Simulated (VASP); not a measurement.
All values below come from PBE GGA, VASP's PBE PAW potentials (set 64) (plane waves; VASP).

VASP ran on this input.

**INCAR**
```
! general
SYSTEM   =  ZnSnO3
PREC     =  Accurate
ENCUT    =  400   ! plane-wave cut-off (eV)
LREAL    =  .FALSE.   ! projection in real space or not
LASPH    =  .TRUE.   ! aspherical one-centre terms

! electronic loop
EDIFF    =  1E-6
NELM     =  100
ALGO     =  Normal
LMAXMIX  =  4

! smearing
ISMEAR   =  -1   ! Fermi-Dirac
SIGMA    =  0.02   ! width (eV)

! functional
GGA      =  PE   ! PBE

! ions
ISIF     =  2

! output
LWAVE    =  .FALSE.
LCHARG   =  .FALSE.
```

**KPOINTS**
```
Automatic mesh
0
Gamma
5 5 5
0 0 0
```

**POSCAR**
```
ZnSnO3
5.6591230
  0.4727667167   0.2729520104   0.8378476665
 -0.4727667167   0.2729520104   0.8378476665
  0.0000000000  -0.5459040208   0.8378476665
Zn Sn O
2 2 6
Cart
 -0.0000000000   0.0000000000   0.7140221599
 -0.0000000000   0.0000000000   1.9707936596
  0.0000000000  -0.0000000000   0.0046249191
  0.0000000000   0.0000000000   1.2613964189
  0.3214624567  -0.0296480474   1.4349649415
 -0.1350552680   0.2932186972   1.4349649415
 -0.1864071887  -0.2635706498   1.4349649415
 -0.2863595280   0.0093813606   1.0160411082
  0.1513042600   0.2433039630   1.0160411082
  0.1350552680  -0.2526853236   1.0160411082
```

POTCAR, in this order: Zn Sn_d O (PBE.64 set). Program: vasp_std.

At this cut-off the stress carries a Pulay error, which pulls relaxed volumes low. Unless said otherwise, spin-orbit coupling is left out, though it shifts the bands of the heavy elements here.

### Question
Estimate the energy per atom (σ→0), pressure, band gap (on the k-mesh).

### Answer

| Property | Value |
|---|---|
| energy per atom (σ→0) | -5.486 eV/atom |
| band gap (on the k-mesh) | 1.05 eV |
| pressure | -5.36 GPa |

OSZICAR:
```
...
DAV:   9    -0.548502451701E+02    0.21967E+00   -0.87149E-01  3292   0.131E+01    0.514E-01
DAV:  10    -0.548599880629E+02   -0.97429E-02   -0.12687E-01  2256   0.266E+00    0.178E-01
DAV:  11    -0.548607813815E+02   -0.79332E-03   -0.67783E-03  2820   0.110E+00    0.168E-01
DAV:  12    -0.548606092345E+02    0.17215E-03   -0.21198E-03  2792   0.491E-01    0.555E-02
DAV:  13    -0.548606314170E+02   -0.22182E-04   -0.32939E-04  2492   0.236E-01    0.156E-02
DAV:  14    -0.548606360611E+02   -0.46441E-05   -0.36240E-05  2444   0.367E-02    0.586E-03
DAV:  15    -0.548606363878E+02   -0.32670E-06   -0.76245E-07  1476   0.152E-02
   1 F= -.54860636E+02 E0= -.54860636E+02  d E =-.245131E-11
```

The structure comes from a computed database's ZnSnO3 entry; how it stands against other phases isn't given here. The cell was not relaxed at this level.
